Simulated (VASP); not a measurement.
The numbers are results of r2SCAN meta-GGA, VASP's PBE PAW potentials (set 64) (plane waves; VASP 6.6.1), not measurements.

Input for VASP

INCAR:
```
! general
SYSTEM  = CuAu
PREC    = Accurate
ENCUT   = 480   ! plane-wave cut-off (eV)
LREAL   = .False.   ! projection in real space or not
LASPH   = .True.   ! aspherical one-centre terms

! electronic loop
EDIFF   = 1E-7   ! SCF stop (eV)
NELM    = 100   ! most electronic steps
ALGO    = Normal   ! blocked Davidson
LMAXMIX = 6   ! l cut-off of mixed one-centre charges
LMIXTAU = .True.

! smearing
ISMEAR  = 1   ! Methfessel-Paxton
SIGMA   = 0.1   ! width (eV)

! functional
METAGGA = R2SCAN

! ions
ISIF    = 2

! output
LWAVE   = .False.
LCHARG  = .False.
```

**KPOINTS**
```
Automatic mesh
0
gamma
  12 12 10
0 0 0
```

**POSCAR**
```
CuAu
2.8673140
  0.9999999787   0.0000000000   0.0000000000
  0.0000000000   0.9999999787   0.0000000000
  0.0000000000   0.0000000000   1.2321317031
Cu Au
1 1
Cart
  0.0000000000   0.0000000000   0.0000000000
  0.4999999893   0.4999999893   0.6160658515
```

POTCAR, in this order: Cu Au (PBE.64 set). Program: vasp_std.

What VASP printed:

OUTCAR:
```
 ion  position               nearest neighbor table
   1  0.000  0.000  0.000-   2 2.69   2 2.69   2 2.69   2 2.69   2 2.69   2 2.69   2 2.69   2 2.69
  LATTYP: Found a simple tetragonal cell.
 ALAT       =     2.8673139389
 C/A-ratio  =     1.2321317293
 Subroutine PRICEL returns:
 Original cell was already a primitive cell.
 Subroutine GETGRP returns: Found 16 space group operations
The static configuration has the point symmetry D_4h.
The dynamic configuration has the point symmetry D_4h.
 Subroutine INISYM returns: Found 16 space group operations
 Subroutine IBZKPT returns following result:
 Found    168 irreducible k-points:

 Following reciprocal coordinates:
            Coordinates               Weight
  0.000000  0.000000  0.000000      1.000000
  0.083333  0.000000  0.000000      4.000000
  0.166667  0.000000  0.000000      4.000000
  0.250000  0.000000  0.000000      4.000000
  0.333333  0.000000  0.000000      4.000000
  0.416667  0.000000  0.000000      4.000000
  0.500000  0.000000  0.000000      2.000000
  0.083333  0.083333  0.000000      4.000000
  0.166667  0.083333  0.000000      8.000000
  0.250000  0.083333  0.000000      8.000000
  0.333333  0.083333  0.000000      8.000000
  0.416667  0.083333  0.000000      8.000000
  0.500000  0.083333  0.000000      4.000000
  0.166667  0.166667  0.000000      4.000000
  0.250000  0.166667  0.000000      8.000000
  0.333333  0.166667  0.000000      8.000000
  0.416667  0.166667  0.000000      8.000000
  0.500000  0.166667  0.000000      4.000000
  0.250000  0.250000  0.000000      4.000000
  0.333333  0.250000  0.000000      8.000000
  0.416667  0.250000  0.000000      8.000000
  0.500000  0.250000  0.000000      4.000000
  0.333333  0.333333  0.000000      4.000000
  0.416667  0.333333  0.000000      8.000000
...
```

**OSZICAR**
```
       N       E                     dE             d eps       ncg     rms          rms(c)
DAV:   1     0.703195340260E+02    0.70320E+02   -0.11190E+04  5280   0.202E+03
DAV:   2    -0.631342306130E+02   -0.13345E+03   -0.12718E+03  5145   0.333E+02
DAV:   3    -0.678277757826E+02   -0.46935E+01   -0.46236E+01  6301   0.737E+01
DAV:   4    -0.678793756491E+02   -0.51600E-01   -0.51584E-01  5866   0.658E+00
DAV:   5    -0.678811393199E+02   -0.17637E-02   -0.17637E-02  7629   0.132E+00    0.118E+01
DAV:   6    -0.620977274847E+02    0.57834E+01   -0.14853E+01  5199   0.103E+02    0.684E+00
DAV:   7    -0.615678355623E+02    0.52989E+00   -0.38884E+00  5803   0.944E+01    0.554E+00
DAV:   8    -0.615477312222E+02    0.20104E-01   -0.17742E-01  7688   0.104E+01    0.296E+00
DAV:   9    -0.615513358778E+02   -0.36047E-02   -0.38536E-02  6607   0.391E+00    0.357E-01
DAV:  10    -0.615504473274E+02    0.88855E-03   -0.13158E-02  6081   0.181E+00    0.801E-02
DAV:  11    -0.615521880142E+02   -0.17407E-02   -0.44719E-03  5732   0.119E+00    0.826E-02
DAV:  12    -0.615528561296E+02   -0.66812E-03   -0.52266E-04  6724   0.320E-01    0.426E-02
DAV:  13    -0.615528711124E+02   -0.14983E-04   -0.17291E-04  6497   0.313E-01    0.775E-03
DAV:  14    -0.615528909702E+02   -0.19858E-04   -0.14242E-05  5715   0.489E-02    0.229E-03
DAV:  15    -0.615528915707E+02   -0.60048E-06   -0.43724E-07  6202   0.741E-03    0.119E-03
DAV:  16    -0.615528915728E+02   -0.21132E-08   -0.37946E-07  5970   0.773E-03
   1 F= -.61552892E+02 E0= -.61552860E+02  d E =-.952538E-04
```

File OUTCAR:
```
------------------------ aborting loop because EDIFF is reached ----------------------------------------
  FORCE on cell =-STRESS in cart. coord.  units (eV):
  Direction    XX          YY          ZZ          XY          YZ          ZX
  --------------------------------------------------------------------------------------
  Total        0.1247617      0.1247617      0.0105177      0.0000000      0.0000000      0.0000000
  in kB        6.8819108      6.8819108      0.5801594      0.0000000      0.0000000      0.0000000
  external PRESSURE =       4.7813270 kB  Pullay stress =       0.0000000 kB
  volume of cell :       29.05
      direct lattice vectors                 reciprocal lattice vectors
     2.867313939  0.000000000  0.000000000     0.348758462  0.000000000  0.000000000
     0.000000000  2.867313939  0.000000000     0.000000000  0.348758462  0.000000000
     0.000000000  0.000000000  3.532908482     0.000000000  0.000000000  0.283052902
 POSITION                                       TOTAL-FORCE (eV/Angst)
 -----------------------------------------------------------------------------------
      0.00000      0.00000      0.00000         0.000000      0.000000      0.000000
      1.43366      1.43366      1.76645         0.000000      0.000000      0.000000
 -----------------------------------------------------------------------------------
    total drift:                               -0.000000      0.000000      0.000000
  FREE ENERGIE OF THE ION-ELECTRON SYSTEM (eV)
  ---------------------------------------------------
  free  energy   TOTEN  =       -61.5528915728 eV

  energy  without entropy=      -61.5527963190  energy(sigma->0) =      -61.55285982
```
(Selected blocks of OUTCAR.)

The compound is CuAu in the L1_0 structure. The cell comes from an earlier relaxation and is held fixed in this run. It keeps a residual stress, mostly in plane, so it is not exactly at the minimum for this functional and these settings.
